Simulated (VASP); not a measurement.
Level of theory: PBE GGA, VASP's PBE PAW potentials (set 64) (plane waves; VASP).

A VASP calculation is set up with these files.

### POSCAR
```
RbCl(110) slab
1
    4.7372197616    -0.0000000000    -0.0000000000
   -0.0000000000     6.6994398880     0.0000000000
    0.0000000000     0.0000000000    24.7467178851
Rb Cl
4 4
Direct
  0.0000000000   0.0000000000   0.3564290000
  0.5000000000   0.5000000000   0.4521430000
  0.0000000000   0.0000000000   0.5478570000
  0.5000000000   0.5000000000   0.6435710000
  0.5000000000   0.0000000000   0.4521430000
  0.0000000000   0.5000000000   0.3564290000
  0.5000000000   0.0000000000   0.6435710000
  0.0000000000   0.5000000000   0.5478570000
```

**INCAR**
```
SYSTEM = RbCl(110) slab
PREC = Normal
ENCUT = 400
EDIFF = 1E-5
NELM = 100
ALGO = Normal
LREAL = .FALSE.
LASPH = .TRUE.
ISMEAR = 0
SIGMA = 0.05
GGA = PE
LMAXMIX = 4
LWAVE = .TRUE.
LCHARG = .FALSE.
NELMIN = 4
LDIPOL = .TRUE.
IDIPOL = 3
DIPOL = 0.5 0.5 0.5
IBRION = 2
ISIF = 2
NSW = 50
EDIFFG = -0.03
```

### KPOINTS
```
kpoints
0
Gamma
  4 3 1
```

POTCAR, in this order: Rb_sv Cl (PBE.64 set). Program: vasp_std.

Output

### OUTCAR
```
 ion  position               nearest neighbor table
   1  0.000  0.000  0.356-   5 3.35   5 3.35   6 3.35   6 3.35   3 4.74   2 4.74   2 4.74   2 4.74
                             2 4.74
   2  0.500  0.500  0.452-   6 3.35   8 3.35   6 3.35   8 3.35   5 3.35   5 3.35   4 4.74   3 4.74
                             1 4.74   1 4.74   3 4.74   3 4.74   1 4.74   1 4.74   3 4.74
   3  0.000  0.000  0.548-   5 3.35   7 3.35   5 3.35   7 3.35   8 3.35   8 3.35   1 4.74   4 4.74
                             4 4.74   2 4.74   4 4.74   2 4.74   2 4.74   2 4.74   4 4.74
   4  0.500  0.500  0.644-   8 3.35   8 3.35   7 3.35   7 3.35   2 4.74   3 4.74   3 4.74   3 4.74
                             3 4.74
   5  0.500  0.000  0.452-   1 3.35   3 3.35   1 3.35   3 3.35   2 3.35   2 3.35
   6  0.000  0.500  0.356-   2 3.35   2 3.35   1 3.35   1 3.35
   7  0.500  0.000  0.644-   3 3.35   3 3.35   4 3.35   4 3.35
   8  0.000  0.500  0.548-   2 3.35   4 3.35   2 3.35   4 3.35   3 3.35   3 3.35
  LATTYP: Found a simple orthorhombic cell.
 ALAT       =     4.7372197616
 B/A-ratio  =     1.4142134469
 C/A-ratio  =     5.2238906216
 Subroutine PRICEL returns:
 Original cell was already a primitive cell.
 Subroutine GETGRP returns: Found  8 space group operations
The static configuration has the point symmetry C_2v.
 The point group associated with its full space group is D_2h.
The dynamic configuration has the point symmetry C_2v.
 Subroutine INISYM returns: Found  8 space group operations
 Subroutine IBZKPT returns following result:
...
```

### OSZICAR
```
       N       E                     dE             d eps       ncg     rms          rms(c)
DAV:   1     0.543645255883E+03    0.54365E+03   -0.20607E+04   520   0.101E+03
DAV:   2     0.694116138691E+02   -0.47423E+03   -0.46408E+03   648   0.244E+02
DAV:   3    -0.253649906398E+02   -0.94777E+02   -0.94537E+02   612   0.106E+02
DAV:   4    -0.281826266506E+02   -0.28176E+01   -0.28145E+01   522   0.239E+01
DAV:   5    -0.282992200455E+02   -0.11659E+00   -0.11658E+00   786   0.367E+00    0.590E+00
DAV:   6    -0.262292066979E+02    0.20700E+01   -0.42500E+00   510   0.590E+00    0.468E+00
DAV:   7    -0.259370069009E+02    0.29220E+00   -0.80533E-01   624   0.270E+00    0.331E+00
DAV:   8    -0.258156217685E+02    0.12139E+00   -0.19352E-01   544   0.199E+00    0.589E-01
DAV:   9    -0.257910138112E+02    0.24608E-01   -0.77042E-02   624   0.860E-01    0.355E-01
DAV:  10    -0.257802107420E+02    0.10803E-01   -0.25208E-02   544   0.628E-01    0.233E-01
DAV:  11    -0.257786103910E+02    0.16004E-02   -0.11080E-02   570   0.313E-01    0.102E-01
DAV:  12    -0.257808880388E+02   -0.22776E-02   -0.20175E-03   620   0.169E-01    0.543E-02
DAV:  13    -0.257826971646E+02   -0.18091E-02   -0.16151E-03   508   0.132E-01    0.419E-02
DAV:  14    -0.257834644830E+02   -0.76732E-03   -0.29585E-04   582   0.577E-02    0.216E-02
DAV:  15    -0.257843722958E+02   -0.90781E-03   -0.85099E-05   432   0.347E-02    0.110E-02
DAV:  16    -0.257850284752E+02   -0.65618E-03   -0.63109E-05   420   0.248E-02    0.785E-03
DAV:  17    -0.257852385369E+02   -0.21006E-03   -0.17619E-05   392   0.144E-02    0.287E-03
DAV:  18    -0.257853296015E+02   -0.91065E-04   -0.90199E-06   344   0.819E-03    0.201E-03
DAV:  19    -0.257854055804E+02   -0.75979E-04   -0.11112E-05   352   0.780E-03    0.169E-03
DAV:  20    -0.257854528794E+02   -0.47299E-04   -0.18094E-06   318   0.424E-03    0.787E-04
DAV:  21    -0.257854856745E+02   -0.32795E-04   -0.20243E-06   324   0.311E-03    0.705E-04
DAV:  22    -0.257854936984E+02   -0.80239E-05   -0.69562E-07   336   0.211E-03
   1 F= -.25785494E+02 E0= -.25785494E+02  d E =-.257855E+02
       N       E                     dE             d eps       ncg     rms          rms(c)
DAV:   1    -0.257919141126E+02   -0.64284E-02   -0.93186E-01   486   0.388E+00    0.311E-01
DAV:   2    -0.257946153490E+02   -0.27012E-02   -0.29387E-02   504   0.809E-01    0.129E-01
DAV:   3    -0.257946031824E+02    0.12167E-04   -0.12766E-03   646   0.136E-01    0.835E-02
DAV:   4    -0.257945607006E+02    0.42482E-04   -0.22521E-04   528   0.585E-02    0.481E-02
DAV:   5    -0.257945700902E+02   -0.93897E-05   -0.44436E-05   468   0.250E-02
   2 F= -.25794570E+02 E0= -.25794570E+02  d E =-.907639E-02
       N       E                     dE             d eps       ncg     rms          rms(c)
DAV:   1    -0.257926112383E+02    0.19495E-02   -0.83696E+00   456   0.116E+01    0.952E-01
DAV:   2    -0.258171529247E+02   -0.24542E-01   -0.26736E-01   498   0.244E+00    0.398E-01
DAV:   3    -0.258170190468E+02    0.13388E-03   -0.11617E-02   660   0.409E-01    0.258E-01
DAV:   4    -0.258165631249E+02    0.45592E-03   -0.19858E-03   498   0.178E-01    0.150E-01
DAV:   5    -0.258166163417E+02   -0.53217E-04   -0.43905E-04   542   0.781E-02    0.495E-02
DAV:   6    -0.258166720829E+02   -0.55741E-04   -0.40446E-05   434   0.274E-02    0.234E-02
DAV:   7    -0.258167176846E+02   -0.45602E-04   -0.14812E-05   332   0.156E-02    0.670E-03
DAV:   8    -0.258167444143E+02   -0.26730E-04   -0.10310E-05   326   0.113E-02    0.588E-03
DAV:   9    -0.258167630642E+02   -0.18650E-04   -0.56655E-06   322   0.763E-03    0.284E-03
DAV:  10    -0.258167702544E+02   -0.71902E-05   -0.24183E-06   330   0.482E-03
   3 F= -.25816770E+02 E0= -.25816770E+02  d E =-.312766E-01
       N       E                     dE             d eps       ncg     rms          rms(c)
DAV:   1    -0.257383868565E+02    0.78376E-01   -0.33489E+01   456   0.233E+01    0.206E+00
DAV:   2    -0.258397685297E+02   -0.10138E+00   -0.11062E+00   492   0.494E+00    0.843E-01
DAV:   3    -0.258389085636E+02    0.85997E-03   -0.48682E-02   712   0.852E-01    0.548E-01
DAV:   4    -0.258368223575E+02    0.20862E-02   -0.72933E-03   504   0.347E-01    0.321E-01
DAV:   5    -0.258368808438E+02   -0.58486E-04   -0.18814E-03   524   0.166E-01    0.109E-01
DAV:   6    -0.258370068660E+02   -0.12602E-03   -0.15793E-04   616   0.508E-02    0.425E-02
DAV:   7    -0.258371063417E+02   -0.99476E-04   -0.49364E-05   454   0.287E-02    0.107E-02
DAV:   8    -0.258371588196E+02   -0.52478E-04   -0.14807E-05   342   0.158E-02    0.903E-03
DAV:   9    -0.258372026699E+02   -0.43850E-04   -0.17428E-05   372   0.127E-02    0.735E-03
DAV:  10    -0.258372204864E+02   -0.17817E-04   -0.33148E-06   330   0.667E-03    0.178E-03
DAV:  11    -0.258372280063E+02   -0.75199E-05   -0.20348E-06   306   0.458E-03
   4 F= -.25837228E+02 E0= -.25837228E+02  d E =-.517343E-01
       N       E                     dE             d eps       ncg     rms          rms(c)
DAV:   1    -0.258362103155E+02    0.10102E-02   -0.41349E-01   456   0.259E+00    0.210E-01
DAV:   2    -0.258374195055E+02   -0.12092E-02   -0.13138E-02   492   0.541E-01    0.860E-02
DAV:   3    -0.258374167236E+02    0.27819E-05   -0.56859E-04   642   0.908E-02    0.557E-02
DAV:   4    -0.258374017896E+02    0.14934E-04   -0.11138E-04   468   0.413E-02    0.305E-02
DAV:   5    -0.258374090619E+02   -0.72722E-05   -0.20473E-05   440   0.182E-02
   5 F= -.25837409E+02 E0= -.25837409E+02  d E =-.519154E-01
       N       E                     dE             d eps       ncg     rms          rms(c)
DAV:   1    -0.258372752467E+02    0.12654E-03   -0.28778E-01   456   0.195E+00    0.211E-01
DAV:   2    -0.258383395874E+02   -0.10643E-02   -0.11673E-02   504   0.447E-01    0.917E-02
DAV:   3    -0.258382989290E+02    0.40658E-04   -0.25678E-04   632   0.705E-02    0.626E-02
DAV:   4    -0.258382553752E+02    0.43554E-04   -0.24063E-04   468   0.543E-02    0.334E-02
DAV:   5    -0.258382586338E+02   -0.32585E-05   -0.33800E-05   464   0.218E-02
   6 F= -.25838259E+02 E0= -.25838259E+02  d E =-.849572E-03
       N       E                     dE             d eps       ncg     rms          rms(c)
DAV:   1    -0.258302916334E+02    0.79637E-02   -0.25880E+00   456   0.586E+00    0.638E-01
DAV:   2    -0.258398206888E+02   -0.95291E-02   -0.10600E-01   510   0.134E+00    0.282E-01
DAV:   3    -0.258393968189E+02    0.42387E-03   -0.23249E-03   626   0.213E-01    0.194E-01
DAV:   4    -0.258388979241E+02    0.49889E-03   -0.21385E-03   554   0.162E-01    0.104E-01
DAV:   5    -0.258389059763E+02   -0.80522E-05   -0.29180E-04   512   0.627E-02    0.335E-02
DAV:   6    -0.258388644697E+02    0.41507E-04   -0.47757E-05   426   0.239E-02    0.247E-02
DAV:   7    -0.258388452875E+02    0.19182E-04   -0.44190E-05   426   0.267E-02    0.138E-02
DAV:   8    -0.258388435280E+02    0.17595E-05   -0.25453E-05   394   0.181E-02
   7 F= -.25838844E+02 E0= -.25838844E+02  d E =-.143447E-02
       N       E                     dE             d eps       ncg     rms          rms(c)
DAV:   1    -0.258384099278E+02    0.43536E-03   -0.16272E-01   498   0.147E+00    0.163E-01
DAV:   2    -0.258390151705E+02   -0.60524E-03   -0.66476E-03   510   0.336E-01    0.668E-02
DAV:   3    -0.258389931443E+02    0.22026E-04   -0.15142E-04   618   0.540E-02    0.452E-02
DAV:   4    -0.258389721817E+02    0.20963E-04   -0.13172E-04   462   0.400E-02    0.242E-02
DAV:   5    -0.258389753280E+02   -0.31463E-05   -0.18236E-05   426   0.162E-02
   8 F= -.25838975E+02 E0= -.25838975E+02  d E =-.156627E-02
```

File OUTCAR:
```
------------------------ aborting loop because EDIFF is reached ----------------------------------------
  FORCE on cell =-STRESS in cart. coord.  units (eV):
  Direction    XX          YY          ZZ          XY          YZ          ZX
  --------------------------------------------------------------------------------------
  Total        1.0083712     -2.2618741     -0.3395095      0.0000000      0.0000000      0.0000000
  in kB        2.0570810     -4.6142316     -0.6926006      0.0000000      0.0000000      0.0000000
  external PRESSURE =      -1.0832504 kB  Pullay stress =       0.0000000 kB
  volume of cell :      785.38
      direct lattice vectors                 reciprocal lattice vectors
     4.737219762  0.000000000  0.000000000     0.211094281  0.000000000  0.000000000
     0.000000000  6.699439888  0.000000000     0.000000000  0.149266210  0.000000000
     0.000000000  0.000000000 24.746717885     0.000000000  0.000000000  0.040409399
 POSITION                                       TOTAL-FORCE (eV/Angst)
 -----------------------------------------------------------------------------------
      0.00000      0.00000      8.91319         0.000000      0.000000      0.028290
      2.36861      3.34972     11.09468         0.000000      0.000000      0.024340
      0.00000      0.00000     13.65204         0.000000      0.000000     -0.024340
      2.36861      3.34972     15.83353         0.000000      0.000000     -0.028290
      2.36861      0.00000     11.10729         0.000000      0.000000      0.007108
      0.00000      3.34972      8.88615         0.000000      0.000000     -0.005193
      2.36861      0.00000     15.86057         0.000000      0.000000      0.005193
      0.00000      3.34972     13.63943         0.000000      0.000000     -0.007108
 -----------------------------------------------------------------------------------
    total drift:                                0.000000      0.000000      0.000000
  FREE ENERGIE OF THE ION-ELECTRON SYSTEM (eV)
  ---------------------------------------------------
  free  energy   TOTEN  =       -25.8389753280 eV

  energy  without entropy=      -25.8389753280  energy(sigma->0) =      -25.83897533

 reached required accuracy - stopping structural energy minimisation
```
(Selected blocks of OUTCAR.)

**CONTCAR**
```
RbCl(110) slab
   1.00000000000000
     4.7372197615999996    0.0000000000000000    0.0000000000000000
     0.0000000000000000    6.6994398879999997    0.0000000000000000
     0.0000000000000000    0.0000000000000000   24.7467178851000007
  Rb              Cl
     4     4
Direct
     0.0000000000000000    0.0000000000000000    0.3601766180031185
     0.5000000000000000    0.5000000000000000    0.4483293401092900
     0.0000000000000000    0.0000000000000000    0.5516706598907097
     0.5000000000000000    0.5000000000000000    0.6398233819968815
     0.5000000000000000    0.0000000000000000    0.4488387891306981
     0.0000000000000000    0.5000000000000000    0.3590839922986798
     0.5000000000000000    0.0000000000000000    0.6409160077013203
     0.0000000000000000    0.5000000000000000    0.5511612108693018
```

The cell is a thin slab with vacuum, built from RbCl (rock salt): (110) face.
